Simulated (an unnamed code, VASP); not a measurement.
Given: the input of a run of VASP 6.6.1 on LiAlH4.

Contents of INCAR:

```
PREC = Accurate ; ENCUT = 600
EDIFF = 1E-7 ; ISMEAR = -1
SIGMA = 0.05 ; LREAL = False
LASPH = True ; NELM = 100
ALGO = Normal ; ISIF = 3
LWAVE = False ; LCHARG = False
GGA = CA ; IBRION = 2
NSW = 60 ; EDIFFG = -0.01
```

KPOINTS

```
regular mesh
0
Gamma
  6 6 4
```

File POSCAR:

```
LiAlH4
1.0
    3.3223000000      0.0000000000      0.0000000000
    0.0000000000      3.3223000000      0.0000000000
    0.0000000000      0.0000000000      5.7748300000
Li Al H
1 1 4
Direct
    0.5000000000      0.5000000000      0.5000000000
    0.0000000000      0.0000000000      0.0000000000
    0.0000000000      0.0000000000      0.6971800000
    0.5000000000      0.0000000000      0.0000000000
    0.0000000000      0.5000000000      0.0000000000
    0.0000000000      0.0000000000      0.3028200000
```

Potentials or basis: VASP PAW LDA potentials, release 64 (Li_sv, Al, H).

Run with:

```sh
$ cat potpaw_LDA.64/Li_sv/POTCAR potpaw_LDA.64/Al/POTCAR potpaw_LDA.64/H/POTCAR > POTCAR
$ mpirun -np 1 vasp_std > vasp.out
```

Translate it to the unnamed code. Potentials there: unnamed-code PAW.

As run (the cutoff follows the program's own potentials):

File input.yaml:

```yaml
crystal:
  lattice:
    - [3.3223, 0.0, 0.0]
    - [0.0, 3.3223, 0.0]
    - [0.0, 0.0, 5.77483]
  atoms:
    - { symbol: Li, position: [0.5, 0.5, 0.5] }
    - { symbol: Al, position: [0.0, 0.0, 0.0] }
    - { symbol: H, position: [0.0, 0.0, 0.69718] }
    - { symbol: H, position: [0.5, 0.0, 0.0] }
    - { symbol: H, position: [0.0, 0.5, 0.0] }
    - { symbol: H, position: [0.0, 0.0, 0.30282] }
hamiltonian:
  xc: lda
  pseudopotentials: { kind: paw }
kpoints:
  mp_grid: { grid: [6, 6, 4] }
scf:
  occupations: { method: fermi_dirac, width: 0.05 }
output:
  forces: true
  stress: true
  eigenvalues: true
relax:
  f_tol: 0.01
  max_steps: 40
  cell: { stress_tol: 0.05 }
```

Potentials or basis: unnamed-code PAW.

Command:

```sh
$ dft run input.yaml --threads 2 --pin off --max-ram 5632MiB --backend cpu --events-out ev --progress --plain --runs-dir out
```

Both were run:

|  | VASP | unnamed code | unnamed code less VASP |
| --- | --- | --- | --- |
| gap on the k mesh at the Fermi level, each at its own relaxed structure (eV) | 1.36 | 1.37 | +0.007 |
| relaxed volume (Å³/atom) | 10.14 | 10.16 | +0.015 |
| relaxed cell length with the largest relative difference (Å) | 5.670 | 5.675 | +0.0047 |
| energy change over the relaxation (meV/atom) | -2 | -2 | 0.0 |

Caveats: the cutoff is under 1.25 times the usual one of these potentials, so pressure, stress and relaxed cells hold a basis-set (Pulay) error (VASP); the plane-wave basis is chosen anew once the cell has moved, so the energies of steps on either side of that aren't comparable (unnamed code); the PAW data sets come from PBE, with cores solved anew for the run's functional, which leaves a small shift of forces and pressure (unnamed code). As with any semilocal functional, this LDA gap is likely too small. A k mesh can miss the band edges.

Cost of the runs:

|  | VASP | unnamed code |
| --- | --- | --- |
| wall time | not given | 6.2 s |
| run on | 1 core | 2 threads |
| processor | Intel Xeon Platinum 8488C (Sapphire Rapids) | AMD EPYC 7R13 (Zen 3) |
| launch command | `mpirun -np 1 vasp_std > vasp.out` | `dft run input.yaml --threads 2 --pin off --max-ram 5632MiB --backend cpu --events-out ev --progress --plain --runs-dir out` |

Each run was timed once on a host shared with other jobs, which can slow it. The unnamed code's time covers its whole relaxation, of 8 steps. The unnamed code was a development build. These times show the scale of the cost.
